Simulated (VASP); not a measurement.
Computed with PBE GGA, VASP's PBE PAW potentials (set 64) (plane waves; VASP).

Input for VASP

### INCAR
```
SYSTEM = HfS2
PREC = Accurate
ENCUT = 400
EDIFF = 1E-6
NELM = 100
ALGO = Normal
LREAL = .FALSE.
LASPH = .TRUE.
ISMEAR = 0
SIGMA = 0.05
GGA = PE
LMAXMIX = 6
LWAVE = .FALSE.
LCHARG = .FALSE.
ISIF = 2
```

File KPOINTS:
```
K-points
0
Gamma
 6 6 4
0 0 0
```

**POSCAR**
```
HfS2
1
    1.8513000000    -3.2065450000     0.0000000000
    1.8513000000     3.2065450000     0.0000000000
    0.0000000000     0.0000000000     5.9670000000
Hf S
1 2
Direct
  0.0000000000   0.0000000000   0.0000000000
  0.3333330000   0.6666670000   0.2500000000
  0.6666670000   0.3333330000   0.7500000000
```

POTCAR, in this order: Hf_pv S (PBE.64 set). Program: vasp_std.

Output

File OSZICAR:
```
       N       E                     dE             d eps       ncg     rms          rms(c)
DAV:   1     0.794307467830E+02    0.79431E+02   -0.96998E+03   736   0.105E+03
DAV:   2    -0.201038522301E+02   -0.99535E+02   -0.97074E+02   951   0.227E+02
DAV:   3    -0.247772664356E+02   -0.46734E+01   -0.46672E+01   993   0.468E+01
DAV:   4    -0.248366568200E+02   -0.59390E-01   -0.59364E-01   997   0.602E+00
DAV:   5    -0.248380066021E+02   -0.13498E-02   -0.13496E-02  1014   0.815E-01    0.430E+01
DAV:   6    -0.229113663771E+02    0.19266E+01   -0.69682E+00   867   0.125E+01    0.342E+01
DAV:   7    -0.228316744637E+02    0.79692E-01   -0.13260E+00   951   0.738E+00    0.644E+00
DAV:   8    -0.228150930154E+02    0.16581E-01   -0.12468E-01   916   0.227E+00    0.140E+00
DAV:   9    -0.228103933536E+02    0.46997E-02   -0.24325E-02   930   0.984E-01    0.519E-01
DAV:  10    -0.228105351325E+02   -0.14178E-03   -0.31664E-03  1000   0.337E-01    0.221E-01
DAV:  11    -0.228105825572E+02   -0.47425E-04   -0.13029E-04   967   0.834E-02    0.207E-01
DAV:  12    -0.228105790706E+02    0.34867E-05   -0.44141E-05  1011   0.358E-02    0.150E-02
DAV:  13    -0.228105819066E+02   -0.28360E-05   -0.73844E-06   973   0.163E-02    0.126E-02
DAV:  14    -0.228105819320E+02   -0.25394E-07   -0.77738E-07   738   0.576E-03
   1 F= -.22810582E+02 E0= -.22810582E+02  d E =-.405572E-18
```

OUTCAR:
```
------------------------ aborting loop because EDIFF is reached ----------------------------------------
  FORCE on cell =-STRESS in cart. coord.  units (eV):
  Direction    XX          YY          ZZ          XY          YZ          ZX
  --------------------------------------------------------------------------------------
  Total       -2.2870070     -2.2870061     -1.9312617      0.0000000     -0.0000000     -0.0000000
  in kB      -51.7223096    -51.7222883    -43.6768735      0.0000000     -0.0000000     -0.0000000
  external PRESSURE =     -49.0404905 kB  Pullay stress =       0.0000000 kB
  volume of cell :       70.84
      direct lattice vectors                 reciprocal lattice vectors
     1.851300000 -3.206545000  0.000000000     0.270080484 -0.155931072  0.000000000
     1.851300000  3.206545000  0.000000000     0.270080484  0.155931072  0.000000000
     0.000000000  0.000000000  5.967000000     0.000000000  0.000000000  0.167588403
  FREE ENERGIE OF THE ION-ELECTRON SYSTEM (eV)
  ---------------------------------------------------
  free  energy   TOTEN  =       -22.8105819320 eV

  energy  without entropy=      -22.8105819320  energy(sigma->0) =      -22.81058193
```
(Selected blocks of OUTCAR.)

OUTCAR:
```
 val. band max:        2.8871012213   @ k =   0.0000   0.0000   0.0000

 cond. band min:       3.9085366783   @ k =   0.5000   0.0000   0.5000


 Fermi energy:         3.1778376958

 k-point     1 :       0.0000    0.0000    0.0000
  band No.  band energies     occupation
      1     -28.1585      2.00000
      2     -28.0659      2.00000
      3     -28.0659      2.00000
      4      -9.9351      2.00000
      5      -8.4342      2.00000
      6      -1.6751      2.00000
      7       0.3141      2.00000
      8       0.3141      2.00000
      9       2.7387      2.00000
     10       2.7387      2.00000
     11       2.8871      2.00000
     12       4.7891      0.00000
     13       4.7891      0.00000
     14       5.2734      0.00000
     15       7.8861      0.00000

 k-point     2 :       0.1667    0.0000    0.0000
  band No.  band energies     occupation
      1     -28.1517      2.00000
      2     -28.1024      2.00000
      3     -28.0743      2.00000
      4      -9.6628      2.00000
      5      -8.4655      2.00000
      6      -1.3144      2.00000
      7       0.0321      2.00000
      8       0.4440      2.00000
      9       1.2597      2.00000
     10       2.1930      2.00000
     11       2.7386      2.00000
     12       4.6436      0.00000
     13       5.4417      0.00000
     14       5.7158      0.00000
     15       7.6421      0.00000

 k-point     3 :       0.3333    0.0000    0.0000
  band No.  band energies     occupation
      1     -28.1747      2.00000
      2     -28.1378      2.00000
      3     -28.0910      2.00000
      4      -9.0553      2.00000
      5      -8.5180      2.00000
      6      -1.0200      2.00000
      7      -0.1338      2.00000
      8      -0.0161      2.00000
      9       0.5963      2.00000
     10       1.6535      2.00000
     11       1.7943      2.00000
     12       4.1904      0.00000
     13       6.2362      0.00000
     14       6.4632      0.00000
     15       8.4477      0.00000
...
```

Unless said otherwise, spin-orbit coupling is left out, though it shifts the bands of the heavy elements here.

The compound is HfS2 in the 1T layered structure. The cell was not relaxed at this level.
